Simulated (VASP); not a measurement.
# NbSiO4 (Amm2) in VASP: band structure with PBE

Aim: the band structure of NbSiO4 with PBE.

Everything below comes from runs of VASP 6.6.1. Logs are shortened: lines on timing, memory, paths and dates and some standing lists are left out, and cuts for length are marked.

### Step 1. The structure

It takes space group Amm2 (No. 38, orthorhombic). The conventional cell has a = 6.040 Å, b = 5.729 Å, c = 8.252 Å, α = 90.00°, β = 90.00°, γ = 90.00°. Around Nb (site symmetry m) lie 6 O at 1.94 to 2.20 Å. Around Si (site symmetry mm2) lie 4 O at 1.64 to 1.67 Å. Si (site symmetry mm2) has 4 O at 1.62 to 1.65 Å as nearest neighbours. O (site symmetry m) has 1 Si at 1.64 Å as nearest neighbours. O (site symmetry m) has 1 Si at 1.67 Å as nearest neighbours. O (site symmetry m) has 1 Si at 1.62 Å as nearest neighbours. O (site symmetry m) is surrounded by 1 Si at 1.65 Å.

The cell was built by a generator and needn't be a form met in nature.

### Step 2. Band structure, PBE

The input, INCAR:

```
PREC     = Accurate       # precision mode
ENCUT    = 520            # plane-wave cutoff, eV
EDIFF    = 1E-6           # SCF threshold, eV
ISMEAR   = 0              # smearing method
SIGMA    = 0.03           # smearing width, eV
LREAL    = F              # projectors in reciprocal space
LASPH    = T              # aspherical terms in the spheres
NELM     = 100            # most SCF steps
ALGO     = Fast           # electronic algorithm
ISIF     = 2              # what is computed and relaxed
LWAVE    = F              # write WAVECAR
LCHARG   = F              # write CHGCAR
LMAXMIX  = 4              # l up to which the mixer works
GGA      = PE             # functional
NBANDS   = 53             # bands
KPAR     = 2
```

The input, KPOINTS:

```
regular mesh
0
Gamma
  4 6 6
```

The input, POSCAR:

```
NbSiO4
1.0
    6.0397000000      0.0000000000      0.0000000000
    0.0000000000      2.8647100000      4.1262300000
    0.0000000000     -2.8647100000      4.1262300000
Nb Si O
2 2 8
Direct
    0.7676180000      0.9896660000      0.9896660000
    0.2323820000      0.9896660000      0.9896660000
    0.5000000000      0.6354150000      0.6354150000
    0.0000000000      0.3401470000      0.3401470000
    0.2851950000      0.7574930000      0.7574930000
    0.7148050000      0.7574930000      0.7574930000
    0.5000000000      0.2802040000      0.7683610000
    0.5000000000      0.7683610000      0.2802040000
    0.2176420000      0.2258780000      0.2258780000
    0.7823580000      0.2258780000      0.2258780000
    0.0000000000      0.2285360000      0.6915150000
    0.0000000000      0.6915150000      0.2285360000
```

The input, KPOINTS_OPT:

```
path GXSRAZGYX1A1TY,ZT
10
line-mode
reciprocal
 0.0000000000  0.0000000000  0.0000000000  G
 0.0000000000  0.3705020603 -0.3705020603  X

 0.0000000000  0.3705020603 -0.3705020603  X
 0.0000000000  0.0000000000 -0.5000000000  S

 0.0000000000  0.0000000000 -0.5000000000  S
-0.5000000000  0.0000000000 -0.5000000000  R

-0.5000000000  0.0000000000 -0.5000000000  R
-0.5000000000  0.3705020603 -0.3705020603  A

-0.5000000000  0.3705020603 -0.3705020603  A
-0.5000000000  0.0000000000  0.0000000000  Z

-0.5000000000  0.0000000000  0.0000000000  Z
 0.0000000000  0.0000000000  0.0000000000  G

 0.0000000000  0.0000000000  0.0000000000  G
 0.0000000000 -0.5000000000 -0.5000000000  Y

 0.0000000000 -0.5000000000 -0.5000000000  Y
 0.0000000000 -0.3705020603 -0.6294979397  X1

 0.0000000000 -0.3705020603 -0.6294979397  X1
-0.5000000000 -0.3705020603 -0.6294979397  A1

-0.5000000000 -0.3705020603 -0.6294979397  A1
-0.5000000000 -0.5000000000 -0.5000000000  T

-0.5000000000 -0.5000000000 -0.5000000000  T
 0.0000000000 -0.5000000000 -0.5000000000  Y

-0.5000000000  0.0000000000  0.0000000000  Z
-0.5000000000 -0.5000000000 -0.5000000000  T
```

Potentials or basis: VASP PAW PBE potentials, release 64 (Nb_sv, Si, O).

On the command line:

```sh
$ cat potpaw_PBE.64/Nb_sv/POTCAR potpaw_PBE.64/Si/POTCAR potpaw_PBE.64/O/POTCAR > POTCAR
$ mpirun -np 2 vasp_std > vasp.out
```

OUTCAR:

```text
PREC = Accurate
   ENCUT = 520
   EDIFF = 1E-6
   ISMEAR = 0
   LREAL = F
   LASPH = T
   NELM = 100
   ISIF = 2
   GGA = PE

 ion  position               nearest neighbor table
   1  0.768  0.990  0.990-   6 1.94  10 1.95  11 2.10  12 2.10   8 2.20   7 2.20   2 2.81
   2  0.232  0.990  0.990-   5 1.94   9 1.95  11 2.10  12 2.10   8 2.20   7 2.20   1 2.81
   3  0.500  0.635  0.635-   5 1.64   6 1.64   7 1.67   8 1.67
   4  0.000  0.340  0.340-   9 1.62  10 1.62  11 1.65  12 1.65
   5  0.285  0.757  0.757-   3 1.64   2 1.94
   6  0.715  0.757  0.757-   3 1.64   1 1.94
   7  0.500  0.280  0.768-   3 1.67   2 2.20   1 2.20
   8  0.500  0.768  0.280-   3 1.67   2 2.20   1 2.20
   9  0.218  0.226  0.226-   4 1.62   2 1.95
  10  0.782  0.226  0.226-   4 1.62   1 1.95
  11  0.000  0.229  0.692-   4 1.65   2 2.10   1 2.10
  12  0.000  0.692  0.229-   4 1.65   2 2.10   1 2.10

  LATTYP: Found a base centered orthorhombic cell.
 ALAT       =     5.7294200000
 B/A-ratio  =     1.4403656915
 C/A-ratio  =     1.0541555690

  Lattice vectors:

 A1 = (   0.0000000000,   2.8647100000,  -4.1262300000)
 A2 = (   0.0000000000,   2.8647100000,   4.1262300000)
 A3 = (   6.0397000000,   0.0000000000,   0.0000000000)

Analysis of symmetry for initial positions (statically):
=====================================================================
 Subroutine PRICEL returns:
 Original cell was already a primitive cell.

 Routine SETGRP: Setting up the symmetry group for a
 base centered orthorhombic supercell.

 Subroutine GETGRP returns: Found  4 space group operations
 (whereof  4 operations were pure point group operations)
 out of a pool of  8 trial point group operations.

The static configuration has the point symmetry C_2v.

Analysis of symmetry for dynamics (positions and initial velocities):
=====================================================================
 Subroutine PRICEL returns:
 Original cell was already a primitive cell.

 Routine SETGRP: Setting up the symmetry group for a
 base centered orthorhombic supercell.

 Subroutine GETGRP returns: Found  4 space group operations
 (whereof  4 operations were pure point group operations)
 out of a pool of  8 trial point group operations.

The dynamic configuration has the point symmetry C_2v.

 Subroutine INISYM returns: Found  4 space group operations
 (whereof  4 operations are pure point group operations),
 and found     1 'primitive' translations

----------------------------------------------------------------------------------------

                                     Primitive cell

  volume of cell :     142.7840

  direct lattice vectors                    reciprocal lattice vectors
     6.039700000  0.000000000  0.000000000     0.165571138  0.000000000  0.000000000
     0.000000000  2.864710000  4.126230000     0.000000000  0.174537737  0.121175989
     0.000000000 -2.864710000  4.126230000     0.000000000 -0.174537737  0.121175989

  length of vectors
     6.039700000  5.023180008  5.023180008     0.165571138  0.212478333  0.212478333

  position of ions in fractional coordinates (direct lattice)
     0.767618000  0.989666000  0.989666000
     0.232382000  0.989666000  0.989666000
     0.500000000  0.635415000  0.635415000
     0.000000000  0.340147000  0.340147000
     0.285195000  0.757493000  0.757493000
     0.714805000  0.757493000  0.757493000
     0.500000000  0.280204000  0.768361000
     0.500000000  0.768361000  0.280204000
     0.217642000  0.225878000  0.225878000
     0.782358000  0.225878000  0.225878000
     0.000000000  0.228536000  0.691515000
     0.000000000  0.691515000  0.228536000

  ion indices of the primitive-cell ions
   primitive index   ion index
                 1           1
                 2           2
                 3           3
                 4           4
                 5           5
                 6           6
                 7           7
                 8           8
                 9           9
                10          10
                11          11
                12          12

----------------------------------------------------------------------------------------

 KPOINTS: regular mesh

Automatic generation of k-mesh.
 Grid dimensions read from file:
 generate k-points for:    4    6    6

 Generating k-lattice:

  Cartesian coordinates                     Fractional coordinates (reciprocal lattice)
     0.041392784  0.000000000  0.000000000     0.250000000  0.000000000  0.000000000
     0.000000000  0.029089623  0.020195998     0.000000000  0.166666667  0.000000000
     0.000000000 -0.029089623  0.020195998     0.000000000  0.000000000  0.166666667

  Length of vectors
     0.041392784  0.035413055  0.035413055

  Shift w.r.t. Gamma in fractional coordinates (k-lattice)
     0.000000000  0.000000000  0.000000000

 Subroutine IBZKPT returns following result:
 ===========================================

 Found     39 irreducible k-points:

 Following reciprocal coordinates:
            Coordinates               Weight
  0.000000  0.000000  0.000000      1.000000
  0.250000  0.000000  0.000000      2.000000
  0.500000  0.000000  0.000000      1.000000
  0.000000  0.166667  0.000000      4.000000
  0.250000  0.166667  0.000000      8.000000
  0.500000  0.166667  0.000000      4.000000
[... 16 lines left out ...]
  0.250000 -0.333333  0.166667      8.000000
  0.500000 -0.333333  0.166667      4.000000
 [... further k-points ...]
   k-points           NKPTS =     39   k-points in BZ     NKDIM =     39   number of bands    NBANDS=     53
   number of dos      NEDOS =    301   number of ions     NIONS =     12
   total plane-waves  NPLWV =  76800
   dimension x,y,z NGX =    48 NGY =   40 NGZ =   40
   dimension x,y,z NGXF=    96 NGYF=   80 NGZF=   80
   ions per type =               2   2   8
   NGX,Y,Z   is equivalent  to a cutoff of  13.21, 13.24, 13.24 a.u.
   NGXF,Y,Z  is equivalent  to a cutoff of  26.42, 26.48, 26.48 a.u.
 SYSTEM =  unknown system
   PREC   = accura    normal or accurate (medium, high low for compatibility)
   ISTART =      0    job   : 0-new  1-cont  2-samecut
   ICHARG =      2    charge: 1-file 2-atom 10-const
   ISPIN  =      1    spin polarized calculation?
   LNONCOLLINEAR =      F non collinear calculations
   LSORBIT =      F    spin-orbit coupling
   LASPH  =      T    aspherical Exc in radial PAW
   ENCUT  =  520.0 eV  38.22 Ry    6.18 a.u.  11.23  9.34  9.34*2*pi/ulx,y,z
   NELM   =    100;   NELMIN=  2; NELMDL= -5     # of ELM steps
   EDIFF  = 0.1E-05   stopping-criterion for ELM
   LREAL  =      F    real-space projection
[... 7 lines left out ...]
   TEBEG  =    0.0;   TEEND  =   0.0 temperature during run
   PSTRESS=    0.0 pullay stress
   NELECT =      82.0000    total number of electrons
   NUPDOWN=      -1.0000    fix difference up-down
   EMIN   =  10.00;   EMAX   =-10.00  energy-range for DOS
   EFERMI =   0.00;   METHOD = LEGACY
   ISMEAR =     0;   SIGMA  =   0.03  broadening in eV -4-tet -1-fermi 0-gaus
   EFERMI_NEDOS =   21; number of points for ismear=-14 and -15
   IALGO  =     68    algorithm
   IMIX   =      4    mixing-type and parameters
     AMIX     =   0.40;   BMIX     =  1.00
     AMIX_MAG =   1.60;   BMIX_MAG =  1.00
  volume/ion in A,a.u.               =      11.90        80.30
  Fermi-wavevector in a.u.,A,eV,Ry     =   1.360775  2.571492 25.194022  1.851708
  Thomas-Fermi vector in A             =   2.487408
   LORBIT       =      0    0 simple, 1 ext, 2 COOP (PROOUT), +10 PAW based schemes
   GGA     = PE    functional components
   LHFCALC =     F    Hartree Fock is set to
   AEXX    =    0.0000 exact exchange contribution
   IVDW    =     0    specifies the selected vdW correction
   LEPSILON=     F    determine dielectric tensor
   LRPA    =     F    only Hartree local field effects (RPA)
 non-spin polarized calculation
 RMM-DIIS sequential band-by-band and
 Gauss-broadening in eV      SIGMA  =   0.03
  energy-cutoff  :      520.00
  volume of cell :      142.78
 maximum number of plane-waves:      3878
 NGX is ok and might be reduce to    48
   NGX = 23   NGY = 19   NGZ = 19

 number of electron      81.9999998 magnetization

 Free energy of the ion-electron system (eV)
  ---------------------------------------------------
  ext. energy  EPLUGINS =         0.00000000
  ---------------------------------------------------
  free energy    TOTEN  =      -101.94743209 eV

  energy without entropy =     -101.94743209  energy(sigma->0) =     -101.94743209

 E-fermi :   6.3720     XC(G=0): -10.4926

 val. band max:        6.0647198686   @ k =   0.5000  -0.3333   0.1667
 cond. band min:       6.5451570189   @ k =   0.0000   0.5000   0.5000
 fundamental gap:      0.4804371503
 Fermi energy:         6.3720477623

 k-point     1 :       0.0000    0.0000    0.0000
  band No.  band energies     occupation
      1     -50.4435      2.00000
      2     -50.3637      2.00000
      3     -26.9237      2.00000
      4     -26.8074      2.00000
      5     -26.7581      2.00000
      6     -26.4789      2.00000
[... 45 lines left out ...]
     52      12.6211      0.00000
     53      13.8199      0.00000

 k-point     2 :       0.2500    0.0000    0.0000
  band No.  band energies     occupation
      1     -50.4378      2.00000
      2     -50.3695      2.00000
      3     -26.9039      2.00000
      4     -26.8158      2.00000
      5     -26.6960      2.00000
      6     -26.4618      2.00000
[... 45 lines left out ...]
     52      12.4258      0.00000
     53      13.1558      0.00000
[... 1174 lines left out ...]
     52      13.2702      0.00000
     53      13.6184      0.00000

 k-point    24 :       0.5000   -0.3333    0.1667
  band No.  band energies     occupation
      1     -50.4309      2.00000
      2     -50.3765      2.00000
      3     -26.8882      2.00000
      4     -26.8301      2.00000
      5     -26.6026      2.00000
      6     -26.4410      2.00000
[... 45 lines left out ...]
     52      13.1154      0.00000
     53      14.0428      0.00000

 [... further k-points ...]
[... 5 lines left out ...]
  --------------------------------------------------------------------------------------
  -------------------------------------------------------------------------------------
  Total        0.0382467     -0.0058316     -0.0268067      0.0000000      0.0000000      0.0000000
  in kB        0.4291657     -0.0654360     -0.3007981      0.0000000      0.0000000      0.0000000
  external PRESSURE =       0.0209772 kB  Pullay stress =       0.0000000 kB

 VOLUME and BASIS-vectors are now :
 -----------------------------------------------------------------------------
  energy-cutoff  :      520.00
  volume of cell :      142.78
      direct lattice vectors                 reciprocal lattice vectors
     6.039700000  0.000000000  0.000000000     0.165571138  0.000000000  0.000000000
     0.000000000  2.864710000  4.126230000     0.000000000  0.174537737  0.121175989
     0.000000000 -2.864710000  4.126230000     0.000000000 -0.174537737  0.121175989

 POSITION                                       TOTAL-FORCE (eV/Angst)
 -----------------------------------------------------------------------------------
      4.63618      0.00000      8.16718         0.046231      0.000000      0.002317
      1.40352      0.00000      8.16718        -0.046231      0.000000      0.002317
      3.01985      0.00000      5.24374         0.000000      0.000000      0.003480
      0.00000      0.00000      2.80705         0.000000      0.000000      0.003282
      1.72249      0.00000      6.25118         0.004324      0.000000     -0.001476
      4.31721      0.00000      6.25118        -0.004324      0.000000     -0.001476
      3.01985     -1.39843      4.32662         0.000000     -0.011524     -0.005201
      3.01985      1.39843      4.32662         0.000000      0.011524     -0.005201
      1.31449      0.00000      1.86405        -0.001485      0.000000      0.001184
      4.72521      0.00000      1.86405         0.001485      0.000000      0.001184
      0.00000     -1.32630      3.79634         0.000000      0.000681     -0.000204
      0.00000      1.32630      3.79634         0.000000     -0.000681     -0.000204
 -----------------------------------------------------------------------------------
    total drift:                                0.000000      0.000001     -0.000142

  FREE ENERGIE OF THE ION-ELECTRON SYSTEM (eV)
  ---------------------------------------------------
  free  energy   TOTEN  =      -101.9474320950 eV

  energy  without entropy=     -101.9474320950  energy(sigma->0) =     -101.94743209
```

Wall time 17 min (2 MPI ranks of AMD EPYC 7R13 (Zen 3), shared host); peak memory 0.53 GiB.

Results:

```
Free energy             : -101.9474 eV
Pressure                : 0.0 GPa
Largest force           : 0.046 eV/Å
Band gap on the k mesh  : 0.48 eV, indirect (least direct gap 1.04 eV)
Band gap along the path : 0.48 eV, indirect (least direct gap 1.01 eV)
```

Forces in eV/Å, atoms in the order of the input:
```
Nb   0.046  0.000  0.002
Nb  -0.046  0.000  0.002
Si   0.000  0.000  0.003
Si   0.000  0.000  0.003
O    0.004  0.000 -0.001
O   -0.004  0.000 -0.001
O    0.000 -0.012 -0.005
O    0.000  0.012 -0.005
O   -0.001  0.000  0.001
O    0.001  0.000  0.001
O    0.000  0.001  0.000
O    0.000 -0.001  0.000
```

Levels at the corners of the path, in eV from the valence-band top:
| point | band 38 | band 39 | band 40 | band 41 | band 42 | band 43 | band 44 | band 45 |
| --- | --- | --- | --- | --- | --- | --- | --- | --- |
| Γ | -2.89 | -2.60 | -2.57 | -1.01 | 1.12 | 1.66 | 1.82 | 1.92 |
| X | -3.38 | -3.38 | -2.77 | -0.84 | 0.73 | 1.37 | 2.05 | 2.09 |
| X | -3.38 | -3.38 | -2.77 | -0.84 | 0.73 | 1.37 | 2.05 | 2.09 |
| S | -3.11 | -3.02 | -2.76 | -0.61 | 0.97 | 1.58 | 1.76 | 2.03 |
| S | -3.11 | -3.02 | -2.76 | -0.61 | 0.97 | 1.58 | 1.76 | 2.03 |
| R | -3.17 | -3.12 | -2.91 | 0.00 | 1.13 | 1.63 | 1.69 | 1.72 |
| R | -3.17 | -3.12 | -2.91 | 0.00 | 1.13 | 1.63 | 1.69 | 1.72 |
| A | -3.08 | -3.07 | -2.86 | -0.20 | 0.89 | 1.45 | 1.50 | 1.83 |
| A | -3.08 | -3.07 | -2.86 | -0.20 | 0.89 | 1.45 | 1.50 | 1.83 |
| Z | -2.98 | -2.81 | -2.60 | -0.32 | 1.25 | 1.34 | 1.70 | 1.72 |
| Z | -2.98 | -2.81 | -2.60 | -0.32 | 1.25 | 1.34 | 1.70 | 1.72 |
| Γ | -2.89 | -2.60 | -2.57 | -1.01 | 1.12 | 1.66 | 1.82 | 1.92 |
| Γ | -2.89 | -2.60 | -2.57 | -1.01 | 1.12 | 1.66 | 1.82 | 1.92 |
| Y | -3.36 | -3.22 | -2.74 | -1.12 | 0.48 | 1.28 | 2.12 | 2.17 |
| Y | -3.36 | -3.22 | -2.74 | -1.12 | 0.48 | 1.28 | 2.12 | 2.17 |
| X1 | -3.38 | -3.38 | -2.77 | -0.84 | 0.73 | 1.37 | 2.05 | 2.09 |
| X1 | -3.38 | -3.38 | -2.77 | -0.84 | 0.73 | 1.37 | 2.05 | 2.09 |
| A1 | -3.08 | -3.07 | -2.86 | -0.20 | 0.89 | 1.45 | 1.50 | 1.83 |
| A1 | -3.08 | -3.07 | -2.86 | -0.20 | 0.89 | 1.45 | 1.50 | 1.83 |
| T | -3.03 | -2.88 | -2.86 | -0.39 | 0.83 | 1.28 | 1.64 | 1.70 |
| T | -3.03 | -2.88 | -2.86 | -0.39 | 0.83 | 1.28 | 1.64 | 1.70 |
| Y | -3.36 | -3.22 | -2.74 | -1.12 | 0.48 | 1.28 | 2.12 | 2.17 |
| Z | -2.98 | -2.81 | -2.60 | -0.32 | 1.25 | 1.34 | 1.70 | 1.72 |
| T | -3.03 | -2.88 | -2.86 | -0.39 | 0.83 | 1.28 | 1.64 | 1.70 |

A hybrid or GW would open this gap; PBE tends to underestimate it.
